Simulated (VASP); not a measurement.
Band gaps of AgBr (space group P2_1/m) from VASP (PAW), without and with spin-orbit coupling. Semilocal levels are at their own relaxed cell, hybrids and mBJ at PBE's; 0.00 means no gap at that level.

The cell of the PBEsol run:

```
CELL_PARAMETERS angstrom
      4.00893     0.00000     0.03837
      0.00000     4.00922     0.00000
     -0.05920     0.00000     5.65293
ATOMIC_POSITIONS crystal
  Ag 0.75686 0.75000 0.74803
  Ag 0.24314 0.25000 0.25197
  Br 0.25511 0.25000 0.75113
  Br 0.74489 0.75000 0.24887
```

```
level   gap without SOC (eV)  gap with SOC (eV)
------  --------------------  -----------------
PBEsol                  0.49         (withheld)
```

**Question.** One entry is withheld; supply it.

**Answer.** 
- PBEsol, gap with SOC (eV): 0.41

Only levels that ran to the end are used. Left out are those held back, those with too coarse a band path, GW runs whose mesh misses a band edge, hybrids' fits of cells that aren't cubic and levels without matching references; a question may draw on a part of the rest.

The structure comes from a computed database's AgBr entry (P2_1/m); how it stands against other phases isn't given here. It was relaxed first, which changed the volume by -9 % and left the cell very close to the rocksalt structure. Symmetry was kept, so distortions that lower it aren't found.
